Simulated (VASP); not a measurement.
```yaml
crystal:
  lattice:
    - [0.00000, 3.08550, 3.08550]
    - [3.08550, 0.00000, 3.08550]
    - [3.08550, 3.08550, 0.00000]
  atoms:
    - { symbol: Cd, position: [0.00000, 0.00000, 0.00000] }
    - { symbol: Se, position: [0.25000, 0.25000, 0.25000] }
```

The base run (VASP): PBE GGA, plane waves, VASP's PBE PAW potentials (set 64). Run with 400 eV cut-off, 7×7×7 Γ-centred mesh, Gaussian smearing of 0.050 eV, potentials Cd Se.

The k-point mesh is varied, in both its spacing (KSPACING) and its centring (KGAMMA: .TRUE. centres it on Γ, .FALSE. shifts meshes with even divisions off Γ), so differences between rows don't come from the spacing alone. ΔE counts from the run at KSPACING = 0.25. The base run took about 20 core-seconds. The timings are rough (shared machines, no repeats); factors under 2 mean little.

Pressures at a finite cut-off, here 400 eV, hold a Pulay part, which wasn't tested here.

```csv
setting,cost over the base run,electronic steps,ΔE (meV/atom),pressure (GPa)
"KGAMMA = .TRUE., KSPACING = 0.8, KPOINTS file removed",within a factor of 2,12,99.0,1.19
"KGAMMA = .TRUE., KSPACING = 0.35, KPOINTS file removed",within a factor of 2,13,2.4,0.46
"KGAMMA = .TRUE., KSPACING = 0.4, KPOINTS file removed",within a factor of 2,13,6.8,0.49
"KGAMMA = .FALSE., KSPACING = 0.3, KPOINTS file removed",within a factor of 2,13,0.0,0.45
base run,reference,13,1.0,0.45
"KGAMMA = .FALSE., KSPACING = 0.25, KPOINTS file removed",within a factor of 2,13,0.0,0.45
```

Left out are runs that failed, have no time on record or changed the cell.

The compound is CdSe in the zinc blende structure, whereas wurtzite is the usual form. The cell was not relaxed at this level.
